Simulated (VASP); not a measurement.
# H3CSNO in VASP: further runs, part 2 of 2

VASP 6.6.1. Earlier steps stand in the parts before.

## Step 3: Single point, PBE+D3(BJ)

File INCAR:

```
PREC = Accurate ; ENCUT = 520
EDIFF = 1E-6 ; ISMEAR = -1
SIGMA = 0.05 ; LREAL = Auto
LASPH = True ; NELM = 60
ALGO = Normal ; ISIF = 2
LWAVE = False ; LCHARG = False
GGA = PE ; IVDW = 12
NBANDS = 68
```

File KPOINTS:

```
Automatic mesh
0
Gamma
  1 1 1
```

File POSCAR:

```
H3CSNO
1.0
    7.8729940000      0.0000000000      0.0000000000
    0.0000000000      7.8729940000      0.0000000000
    0.0000000000      0.0000000000      7.8729940000
N H O C S
4 12 4 4 4
Direct
    1.0417383781      0.7709265370      0.8741274285
    0.8201327221      0.5201833000      0.6466282078
    0.9540207956      0.5059828573      0.2465135881
    0.3400104204     -0.0010923417      0.7583519053
    1.0739116529      0.7400615319      0.7597109816
    1.1278555528      0.8629626798      0.9134390297
    1.0476319428      0.6649439845      0.9530554704
    0.7619845766      0.4900295872      0.7593553355
    0.9352985662      0.4708882034      0.6679161701
    0.8230286978      0.6478221627      0.6610953851
    0.9044208595      0.4443798636      0.3483045967
    1.0684499442      0.4469964031      0.2259115147
    0.9793351805      0.6251243174      0.2837421189
    0.3749018480     -0.0523561938      0.6482794220
    0.2913885112      0.1101994997      0.7104666916
    0.4486349158      0.0421567703      0.8196881644
    0.4939289932      0.6205898290      0.5164363138
    0.3037472148      0.8004197641      0.1726281006
    0.7198405079      1.0581616092      0.3644483916
    1.0186848866      0.1981711151      0.9122196714
    0.4571069151      0.4826880346      0.4760577742
    0.4373939571      0.7544524993      0.1285533813
    0.8444690800      0.9853049551      0.4024644246
    0.8701772159      0.2001779755      0.9351588481
    0.3904359638      0.2947798512      0.4408234021
    0.6141373917      0.7083709196      0.0436936698
    1.0246800645      0.9045732792      0.4311193429
    0.6799827359      0.2143784182      0.9878706881
```

Potentials or basis: VASP PAW PBE potentials, release 64 (N, H, O, C, S).

Command:

```bash
> cat potpaw_PBE.64/N/POTCAR potpaw_PBE.64/H/POTCAR potpaw_PBE.64/O/POTCAR potpaw_PBE.64/C/POTCAR potpaw_PBE.64/S/POTCAR > POTCAR
> mpirun -np 1 vasp_gam > vasp.out
```

OUTCAR:

```text
PREC = Accurate
   ENCUT = 520
   EDIFF = 1E-6
   ISMEAR = -1
   LREAL = Auto
   LASPH = True
   NELM = 60
   ISIF = 2
   GGA = PE
   IVDW = 12
 IVDW          = 12

 ion  position               nearest neighbor table
   1  0.042  0.771  0.874-   5 0.97   6 1.04   7 1.04
   2  0.820  0.520  0.647-   9 1.00  10 1.01   8 1.03
   3  0.954  0.506  0.247-  13 1.00  11 1.01  12 1.03
   4  0.340  0.999  0.758-  14 0.99  15 1.03  16 1.04
   5  0.074  0.740  0.760-   1 0.97
   6  0.128  0.863  0.913-   1 1.04
   7  0.048  0.665  0.953-   1 1.04
   8  0.762  0.490  0.759-   2 1.03
   9  0.935  0.471  0.668-   2 1.00
  10  0.823  0.648  0.661-   2 1.01
[... 8 lines left out ...]
  19  0.720  0.058  0.364-  23 1.18
  20  0.019  0.198  0.912-  24 1.18
  21  0.457  0.483  0.476-  17 1.17  25 1.59
  22  0.437  0.754  0.129-  18 1.17  26 1.59
  23  0.844  0.985  0.402-  19 1.18  27 1.57
  24  0.870  0.200  0.935-  20 1.18  28 1.56
  25  0.390  0.295  0.441-  21 1.59
  26  0.614  0.708  0.044-  22 1.59
  27  0.025  0.905  0.431-  23 1.57
[... 217 lines left out ...]
 fundamental gap:      3.1260850226
 Fermi energy:        -0.5256914207

 k-point     1 :       0.0000    0.0000    0.0000
  band No.  band energies     occupation
      1     -24.8472      2.00000
      2     -24.7731      2.00000
      3     -24.7454      2.00000
      4     -24.4136      2.00000
      5     -17.6607      2.00000
      6     -17.6042      2.00000
[... 52 lines left out ...]
     59       3.7313      0.00000
     60       4.0396      0.00000
 [bands above 60 left out]

------------------------ aborting loop because EDIFF is reached ----------------------------------------

 Edisp (eV)   -1.52130

 E8    (eV) :    -0.4021

  FORCE on cell =-STRESS in cart. coord.  units (eV):
  Direction    XX          YY          ZZ          XY          YZ          ZX
  --------------------------------------------------------------------------------------
  -------------------------------------------------------------------------------------
  Total       0.00561    -0.22880     2.12190    -1.17353     1.07854    -1.17153
  in kB       0.01843    -0.75119     6.96652    -3.85286     3.54100    -3.84631
  external pressure =        2.08 kB  Pullay stress =        0.00 kB

 VOLUME and BASIS-vectors are now :
 -----------------------------------------------------------------------------
  energy-cutoff  :      520.00
  volume of cell :      488.00
      direct lattice vectors                 reciprocal lattice vectors
     7.872994000  0.000000000  0.000000000     0.127016482  0.000000000  0.000000000
     0.000000000  7.872994000  0.000000000     0.000000000  0.127016482  0.000000000
     0.000000000  0.000000000  7.872994000     0.000000000  0.000000000  0.127016482

 POSITION                                       TOTAL-FORCE (eV/Angst)
 -----------------------------------------------------------------------------------
      0.32861      6.06950      6.88200        -0.577741      0.609705      3.069021
      6.45690      4.09540      5.09090        -1.240573     -0.468224      0.546697
      7.51100      3.98360      1.94080         0.323943     -1.039526     -0.616158
      2.67690      7.86439      5.97050        -0.066386      1.444494      0.824698
      0.58191      5.82650      5.98120         0.758681     -0.744484     -2.248528
      1.00661      6.79410      7.19150        -0.384494     -0.699553     -0.262932
[... 20 lines left out ...]
      0.19431      7.12170      3.39420        -0.566572      0.157008      0.215619
      5.35350      1.68780      7.77750         0.025878     -0.052079     -0.256706
 -----------------------------------------------------------------------------------
    total drift:                                0.016604      0.000900      0.000572

  FREE ENERGIE OF THE ION-ELECTRON SYSTEM (eV)
  ---------------------------------------------------
  free  energy   TOTEN  =      -158.7019048471 eV

  energy  without entropy=     -158.7019048471  energy(sigma->0) =     -158.70190485
```

OSZICAR:

```text
N       E                     dE             d eps       ncg     rms          rms(c)
DAV:   1     0.841012146960E+03    0.84101E+03   -0.47788E+04   136   0.126E+03
DAV:   2    -0.686660134507E+02   -0.90968E+03   -0.87450E+03   188   0.292E+02
DAV:   3    -0.171215706814E+03   -0.10255E+03   -0.10164E+03   176   0.106E+02
DAV:   4    -0.173658640406E+03   -0.24429E+01   -0.24309E+01   160   0.193E+01
DAV:   5    -0.173723226664E+03   -0.64586E-01   -0.64506E-01   184   0.280E+00    0.366E+01
DAV:   6    -0.158768655543E+03    0.14955E+02   -0.46541E+01   160   0.253E+01    0.177E+01
DAV:   7    -0.157608313674E+03    0.11603E+01   -0.39949E+00   168   0.994E+00    0.116E+01
DAV:   8    -0.157211339977E+03    0.39697E+00   -0.11891E+00   168   0.425E+00    0.286E+00
DAV:   9    -0.157184478189E+03    0.26862E-01   -0.16858E-01   168   0.171E+00    0.842E-01
DAV:  10    -0.157180965164E+03    0.35130E-02   -0.11761E-02   176   0.670E-01    0.495E-01
DAV:  11    -0.157181052694E+03   -0.87529E-04   -0.10313E-02   144   0.424E-01    0.146E-01
DAV:  12    -0.157180947471E+03    0.10522E-03   -0.14548E-03   168   0.164E-01    0.862E-02
DAV:  13    -0.157180725804E+03    0.22167E-03   -0.58214E-04   144   0.957E-02    0.340E-02
DAV:  14    -0.157180622191E+03    0.10361E-03   -0.16462E-04   168   0.701E-02    0.201E-02
DAV:  15    -0.157180608720E+03    0.13471E-04   -0.88557E-05   184   0.397E-02    0.123E-02
DAV:  16    -0.157180607702E+03    0.10179E-05   -0.14638E-05   152   0.161E-02    0.108E-02
DAV:  17    -0.157180607545E+03    0.15689E-06   -0.11699E-06   112   0.573E-03
   1 F= -.15870190E+03 E0= -.15870190E+03  d E =-.464253E-10
```

stdout:

```text
POSCAR found type information on POSCAR N H O C S
 POSCAR found :  5 types and      28 ions
 scaLAPACK will be used
 LDA part: xc-table for (Slater+PW92), standard interpolation
 POSCAR, INCAR and KPOINTS ok, starting setup
 FFT: planning ... GRIDC
 FFT: planning ... GRID_SOFT
 FFT: planning ... GRID
 WAVECAR not read
 entering main loop
```

It used 210 s of CPU time on 1 thread of AMD EPYC 7R13 Processor (Zen 3) (shared host).

What came out:

| Property | Result |
| --- | --- |
| Free energy | -158.7019 eV |
| Pressure | 0.2 GPa |
| Largest force | 3.182 eV/Å |
| Band gap on the k mesh | 3.13 eV |
| Dispersion energy per atom | -0.054 eV |

Forces in eV/Å, atoms in the order of the input:
```
N   -0.578  0.610  3.069
N   -1.241 -0.468  0.547
N    0.324 -1.040 -0.616
N   -0.066  1.444  0.825
H    0.759 -0.744 -2.249
H   -0.384 -0.700 -0.263
H    0.034  0.753 -0.530
H   -0.428 -0.351 -0.158
H    1.193  0.050 -0.102
H    0.557  0.561 -0.303
H   -0.370  0.044  0.303
H   -0.064  0.189 -0.061
H    0.156  0.680  0.255
H    0.869 -1.094 -0.858
H   -0.398  0.100  0.510
H   -0.298 -0.534 -0.431
O    0.139  0.519 -0.237
O   -0.961  0.139  0.875
O   -0.155 -0.358  0.405
O   -0.757 -0.029 -0.249
C   -0.934 -1.648  0.201
C    2.064 -0.213 -1.720
C    0.717  0.297 -0.478
C    0.750  0.186  0.525
S    0.577  1.378 -0.105
S   -0.966  0.123  0.888
S   -0.567  0.157  0.216
S    0.026 -0.052 -0.257
```

Levels at points of the mesh, in eV from the valence-band top:
| k point | band 45 | band 46 | band 47 | band 48 | band 49 | band 50 | band 51 | band 52 |
| --- | --- | --- | --- | --- | --- | --- | --- | --- |
| (0.00, 0.00, 0.00) | -0.96 | -0.95 | -0.43 | 0.00 | 3.13 | 3.18 | 3.35 | 3.46 |

Caveat: the k points lie up to 0.80 Å⁻¹ apart.
